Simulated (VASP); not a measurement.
TlFeGe2: single point with r2SCAN

Crystal: TlFeGe2.

```
CELL_PARAMETERS angstrom
0.00000 5.16613 0.00000
5.63334 -2.58306 0.00000
3.15825 0.00000 -5.89876
ATOMIC_POSITIONS crystal
Ge 0.53570 0.07140 0.71010
Ge 0.46430 0.92860 0.28990
Ge 0.17830 0.35660 0.90930
Ge 0.82170 0.64340 0.09070
Tl 0.17520 0.35040 0.36860
Tl 0.82480 0.64960 0.63140
Fe 0.24930 0.00000 0.00000
Fe 0.75070 0.00000 0.00000
```

The cell was built by a generator and needn't be a form met in nature.

- Program: VASP 6.6.1
- Task: single point
- Functional: r2SCAN
- Potentials or basis: VASP PAW PBE potentials, release 64 (Ge_d, Tl_d, Fe)
- Cutoff: 520 eV
- k mesh: 4 × 4 × 3
- Occupations: fermi-dirac, width 0.1 eV
- Spin: no spin polarisation

```json
{"Pressure": "4.0 GPa", "Largest force": "1.368 eV/Å", "Band gap on the k mesh": "none (metal or under the smearing width)"}
```

Forces on the atoms (eV/Å):
```
Ge  -0.877  0.000  1.050
Ge   0.877  0.000 -1.050
Ge   0.652  0.000  0.272
Ge  -0.652  0.000 -0.272
Tl  -0.202  0.000 -0.097
Tl   0.202  0.000  0.097
Fe   0.000 -0.323  0.000
Fe   0.000  0.323  0.000
```

Stress tensor (GPa, compression positive):
```
4.07 0.00 0.26
0.00 5.87 0.00
0.26 0.00 2.04
```

Levels at points of the mesh, in eV from the Fermi level:
| k point | band 45 | band 46 | band 47 | band 48 | band 49 | band 50 | band 51 | band 52 | band 53 | band 54 |
| --- | --- | --- | --- | --- | --- | --- | --- | --- | --- | --- |
| (0.00, 0.00, 0.00) | -1.19 | -0.86 | -0.69 | -0.54 | -0.33 | 0.18 | 0.47 | 0.58 | 0.89 | 1.40 |
| (0.50, 0.00, 0.00) | -1.12 | -0.97 | -0.95 | -0.77 | -0.62 | -0.03 | 0.45 | 1.47 | 2.51 | 2.51 |
| (0.00, 0.50, 0.00) | -0.53 | -0.43 | -0.29 | 0.32 | 0.51 | 0.99 | 1.00 | 1.05 | 1.22 | 1.50 |

Wall time 7 min on 1 thread of Intel(R) Xeon(R) Platinum 8488C (Sapphire Rapids), on a shared host, peak memory 0.42 GiB.

Caveat: the PAW data sets were made with another functional, which shifts forces and pressure a little. Spin polarisation is off, so any magnetic state and its effect on volume and gap are missing.
